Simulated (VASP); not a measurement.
Here is the system:

```
MoSe2
1.0
    3.31184     0.00000     0.00000
   -1.65592     2.86814     0.00000
    0.00000     0.00000     6.73433
Mo Se
1 2
Cartesian
  0.00000   0.00000   0.00000
  0.00000   1.91209   1.68589
  1.65592   0.95605   5.04845
```

Method: r2SCAN meta-GGA, VASP's PBE PAW potentials (set 64) (plane waves; VASP 6.6.1). Run with 400 eV cut-off, 12×12×5 Γ-centred mesh, tetrahedra with Blöchl corrections, potentials Mo_sv Se.

### Question
Give the energies of bands 7 to 16 at the high-symmetry points, in eV from the Fermi level.

### Answer

```json
[
 {"band": "7", "Γ": "-6.92", "M": "-7.06", "K": "-5.73", "A": "-6.05", "L": "-7.03", "H": "-5.64"},
 {"band": "8", "Γ": "-3.56", "M": "-5.40", "K": "-5.68", "A": "-4.05", "L": "-5.72", "H": "-5.64"},
 {"band": "9", "Γ": "-3.56", "M": "-4.82", "K": "-5.68", "A": "-3.54", "L": "-4.92", "H": "-5.53"},
 {"band": "10", "Γ": "-2.09", "M": "-3.85", "K": "-4.01", "A": "-3.54", "L": "-3.91", "H": "-4.22"},
 {"band": "11", "Γ": "-1.57", "M": "-3.44", "K": "-4.01", "A": "-0.98", "L": "-2.62", "H": "-4.00"},
 {"band": "12", "Γ": "-0.97", "M": "-2.03", "K": "-3.87", "A": "-0.98", "L": "-2.36", "H": "-4.00"},
 {"band": "13", "Γ": "-0.97", "M": "-1.60", "K": "0.53", "A": "-0.63", "L": "-1.42", "H": "0.08"},
 {"band": "14", "Γ": "0.20", "M": "0.83", "K": "0.53", "A": "0.11", "L": "0.83", "H": "0.08"},
 {"band": "15", "Γ": "0.20", "M": "1.40", "K": "0.67", "A": "0.11", "L": "1.49", "H": "0.71"},
 {"band": "16", "Γ": "3.21", "M": "3.36", "K": "2.52", "A": "3.37", "L": "3.04", "H": "3.35"}
]
```

It has no gap at this level: it comes out as a metal or semimetal.

The structure was generated: MoSe2 was put into the CdI2 type (P-3m1), which need not be its known phase. It was relaxed first, which changed the volume by -13 %.
